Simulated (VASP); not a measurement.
Computed with PBE GGA, VASP's PBE PAW potentials (set 64) (plane waves; VASP).

The input files of a VASP run:

INCAR:
```
# general
SYSTEM  = P
PREC    = Accurate
ENCUT   = 500
LREAL   = .FALSE.
LASPH   = .TRUE.

# electronic loop
EDIFF   = 1E-6
NELM    = 100
ALGO    = Normal

# smearing
ISMEAR  = 1
SIGMA   = 0.1

# functional
GGA     = PE

# ions
IBRION  = 2
NSW     = 40
ISIF    = 3
EDIFFG  = -0.02
PSTRESS = 100

# output
LWAVE   = .FALSE.
LCHARG  = .FALSE.
```

KPOINTS:
```
Automatic mesh
0
Gamma
10 10 8
0 0 0
```

### POSCAR
```
P
1
    1.6625779538    -4.8427273405     0.0000000000
    1.6625779538     4.8427273405     0.0000000000
    0.0000000000     0.0000000000     3.7716025028
P
4
Direct
  0.1126475756   0.8873524244   0.9431172174
  0.3873524244   0.6126475756   0.4431172174
  0.6126475756   0.3873524244   0.5568827826
  0.8873524244   0.1126475756   0.0568827826
```

POTCAR, in this order: P (PBE.64 set). Program: vasp_std.

Output

**OUTCAR**
```
 ion  position               nearest neighbor table
   1  0.113  0.887  0.943-   3 2.21   3 2.21   4 2.22   3 2.85   3 2.85
   2  0.387  0.613  0.443-   4 2.21   4 2.21   3 2.22   4 2.85   4 2.85
   3  0.613  0.387  0.557-   1 2.21   1 2.21   2 2.22   1 2.85   1 2.85
   4  0.887  0.113  0.057-   2 2.21   2 2.21   1 2.22   2 2.85   2 2.85
  LATTYP: Found a base centered orthorhombic cell.
 ALAT       =     3.3251559076
 B/A-ratio  =     2.9127821221
 C/A-ratio  =     1.1342633571
 Subroutine PRICEL returns:
 Original cell was already a primitive cell.
 Subroutine GETGRP returns: Found  8 space group operations
The static configuration has the point symmetry C_2h.
 The point group associated with its full space group is D_2h.
The dynamic configuration has the point symmetry C_2h.
 Subroutine INISYM returns: Found  8 space group operations
 Subroutine IBZKPT returns following result:
 Found    155 irreducible k-points:

 Following reciprocal coordinates:
            Coordinates               Weight
  0.000000  0.000000  0.000000      1.000000
  0.100000  0.000000  0.000000      4.000000
  0.200000  0.000000  0.000000      4.000000
  0.300000  0.000000  0.000000      4.000000
  0.400000  0.000000  0.000000      4.000000
  0.500000  0.000000  0.000000      2.000000
  0.100000  0.100000  0.000000      2.000000
  0.200000  0.100000  0.000000      4.000000
  0.300000  0.100000  0.000000      4.000000
  0.400000  0.100000  0.000000      4.000000
  0.500000  0.100000  0.000000      4.000000
 -0.400000  0.100000  0.000000      4.000000
 -0.300000  0.100000  0.000000      4.000000
 -0.200000  0.100000  0.000000      4.000000
 -0.100000  0.100000  0.000000      2.000000
  0.200000  0.200000  0.000000      2.000000
  0.300000  0.200000  0.000000      4.000000
  0.400000  0.200000  0.000000      4.000000
  0.500000  0.200000  0.000000      4.000000
...
```

### OSZICAR
```
       N       E                     dE             d eps       ncg     rms          rms(c)
DAV:   1     0.611599403879E+02    0.61160E+02   -0.86911E+03  4340   0.121E+03
DAV:   2    -0.173595327633E+02   -0.78519E+02   -0.76151E+02  5762   0.179E+02
DAV:   3    -0.210546193283E+02   -0.36951E+01   -0.36554E+01  5898   0.400E+01
DAV:   4    -0.210965876774E+02   -0.41968E-01   -0.41922E-01  5282   0.502E+00
DAV:   5    -0.210973171006E+02   -0.72942E-03   -0.72886E-03  5964   0.567E-01    0.112E+01
DAV:   6    -0.210047557138E+02    0.92561E-01   -0.73102E-02  5288   0.177E+00    0.660E+00
DAV:   7    -0.209696102966E+02    0.35145E-01   -0.99272E-02  5722   0.211E+00    0.394E-01
DAV:   8    -0.209689750634E+02    0.63523E-03   -0.11556E-02  5048   0.780E-01    0.210E-01
DAV:   9    -0.209689486541E+02    0.26409E-04   -0.77122E-04  5888   0.187E-01    0.969E-02
DAV:  10    -0.209689421495E+02    0.65046E-05   -0.74621E-05  5338   0.563E-02    0.396E-02
DAV:  11    -0.209689483646E+02   -0.62151E-05   -0.11313E-05  5528   0.274E-02    0.724E-03
DAV:  12    -0.209689488487E+02   -0.48404E-06   -0.71524E-07  3058   0.660E-03
   1 F= -.17178267E+02 E0= -.17178343E+02  d E =-.171783E+02
       N       E                     dE             d eps       ncg     rms          rms(c)
DAV:   1    -0.210481340111E+02   -0.79186E-01   -0.38185E-01  5090   0.385E+00    0.751E-01
DAV:   2    -0.210436567217E+02    0.44773E-02   -0.17058E-02  5306   0.913E-01    0.421E-01
DAV:   3    -0.210410914126E+02    0.25653E-02   -0.33137E-03  5180   0.337E-01    0.750E-02
DAV:   4    -0.210409715769E+02    0.11984E-03   -0.19360E-04  5600   0.879E-02    0.457E-02
DAV:   5    -0.210409518243E+02    0.19753E-04   -0.74004E-06  5332   0.211E-02    0.568E-03
DAV:   6    -0.210409499332E+02    0.18911E-05   -0.28653E-06  4014   0.102E-02    0.312E-03
DAV:   7    -0.210409499086E+02    0.24530E-07   -0.16855E-07  2830   0.310E-03
   2 F= -.17177799E+02 E0= -.17177810E+02  d E =0.467802E-03
       N       E                     dE             d eps       ncg     rms          rms(c)
DAV:   1    -0.210089776493E+02    0.31972E-01   -0.10343E-01  5072   0.201E+00    0.396E-01
DAV:   2    -0.210077777244E+02    0.11999E-02   -0.46487E-03  5300   0.477E-01    0.218E-01
DAV:   3    -0.210070980707E+02    0.67965E-03   -0.87906E-04  5132   0.174E-01    0.390E-02
DAV:   4    -0.210070718728E+02    0.26198E-04   -0.54415E-05  5614   0.464E-02    0.251E-02
DAV:   5    -0.210070750923E+02   -0.32195E-05   -0.18631E-06  3844   0.111E-02    0.371E-03
DAV:   6    -0.210070751348E+02   -0.42487E-07   -0.87311E-07  2890   0.613E-03
   3 F= -.17181662E+02 E0= -.17181713E+02  d E =-.339573E-02
       N       E                     dE             d eps       ncg     rms          rms(c)
DAV:   1    -0.210061896696E+02    0.88542E-03   -0.11492E-02  4370   0.625E-01    0.522E-02
DAV:   2    -0.210062185139E+02   -0.28844E-04   -0.65368E-04  5948   0.189E-01    0.211E-02
DAV:   3    -0.210062034426E+02    0.15071E-04   -0.26623E-05  5504   0.348E-02    0.767E-03
DAV:   4    -0.210062023647E+02    0.10779E-05   -0.62544E-06  5684   0.164E-02    0.435E-03
DAV:   5    -0.210062024810E+02   -0.11633E-06   -0.38562E-07  2668   0.449E-03
   4 F= -.17181982E+02 E0= -.17182025E+02  d E =-.319128E-03
```

**OUTCAR**
```
------------------------ aborting loop because EDIFF is reached ----------------------------------------
  FORCE on cell =-STRESS in cart. coord.  units (eV):
  Direction    XX          YY          ZZ          XY          YZ          ZX
  --------------------------------------------------------------------------------------
  Total        3.8067310      3.8898428      3.7482672      0.0000000     -0.0000000      0.0000000
  in kB       99.5426558    101.7159553     98.0138778      0.0000000     -0.0000000      0.0000000
  external PRESSURE =      -0.2425037 kB  Pullay stress =     100.0000000 kB
  volume of cell :       61.27
      direct lattice vectors                 reciprocal lattice vectors
     1.667894051 -4.859524003  0.000000000     0.299779233 -0.102890736 -0.000000000
     1.667894051  4.859524003 -0.000000000     0.299779233  0.102890736  0.000000000
     0.000000000 -0.000000000  3.779735085     0.000000000  0.000000000  0.264568806
 POSITION                                       TOTAL-FORCE (eV/Angst)
 -----------------------------------------------------------------------------------
      1.66789      3.76512      3.56943         0.000000      0.011954      0.012140
      1.66789      1.09440      1.67957         0.000000     -0.011954      0.012140
      1.66789     -1.09440      2.10017         0.000000      0.011954     -0.012140
      1.66789     -3.76512      0.21030         0.000000     -0.011954     -0.012140
 -----------------------------------------------------------------------------------
    total drift:                               -0.000000     -0.000000      0.000000
  FREE ENERGIE OF THE ION-ELECTRON SYSTEM (eV)
  ---------------------------------------------------
  free  energy   TOTEN  =       -21.0062024810 eV

  energy  without entropy=      -21.0063338129  energy(sigma->0) =      -21.00624626
  enthalpy is  TOTEN    =       -17.1819816166 eV   P V=        3.8242208644

 reached required accuracy - stopping structural energy minimisation
```
(Selected blocks of OUTCAR.)

File CONTCAR:
```
P
   1.00000000000000
     1.6678940510882010   -4.8595240034540010    0.0000000000000000
     1.6678940510882010    4.8595240034540010   -0.0000000000000000
     0.0000000000000000   -0.0000000000000000    3.7797350854634391
  P
     4
Direct
     0.1126038107871347    0.8873961892128652    0.9443607018864780
     0.3873961892128653    0.6126038107871348    0.4443607018864780
     0.6126038107871348    0.3873961892128653    0.5556392981135220
     0.8873961892128652    0.1126038107871347    0.0556392981135220
```

Without a dispersion term in the relaxation, distances and binding between the weakly bound layers, chains or molecules are unreliable, and so is what depends on them.

The compound is P in the black structure. This run relaxes it under an external pressure of 10 GPa. Symmetry was kept, so distortions that lower it aren't found.
